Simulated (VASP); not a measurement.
BaF2 (fluorite) is relaxed at rising pressure, each step from the one before. Symmetry mostly holds the structure type, and other phases were not tried. The mesh follows the cell, and a change of mesh leaves a small step in the series.

Consider the following.

```cif
data_Ba4F8
_chemical_formula_sum 'Ba4 F8'
_space_group_name_H-M_alt 'Fm-3m'
_space_group_IT_number 225
_space_group_name_Hall '-F 4 2 3'
_cell_length_a 6.27862
_cell_length_b 6.27862
_cell_length_c 6.27862
_cell_angle_alpha 90.000
_cell_angle_beta 90.000
_cell_angle_gamma 90.000
loop_
_atom_site_label
_atom_site_type_symbol
_atom_site_symmetry_multiplicity
_atom_site_Wyckoff_symbol
_atom_site_fract_x
_atom_site_fract_y
_atom_site_fract_z
_atom_site_occupancy
Ba1 Ba 4 a 0.00000 0.00000 0.00000 1
F1 F 8 c 0.25000 0.25000 0.25000 1
```
(The calculation used a cell of 3 atoms; values per cell refer to that cell.)

These are PBE GGA, VASP's PBE PAW potentials (set 64) (plane waves; VASP 6.6.1) values and carry that method's errors. Numerical set-up: 620 eV cut-off, 6×6×6 Γ-centred mesh, Gaussian smearing of 0.050 eV, potentials Ba_sv F.

```
P (GPa)  V (Å³/atom)  H − H(0) (eV/atom)  space group  k-mesh
-------  -----------  ------------------  -----------  ------
0              20.63               0.000        Fm-3m   6×6×6
5              19.09               0.621        Fm-3m   6×6×6
10             18.04               1.202        Fm-3m   6×6×6
20             16.60               2.283        Fm-3m   7×7×7
30             15.57               3.288        Fm-3m   7×7×7
45             14.48               4.694        Fm-3m   7×7×7
```

Pressures at which the relaxation failed are left out.

The compound is BaF2 in the fluorite structure.
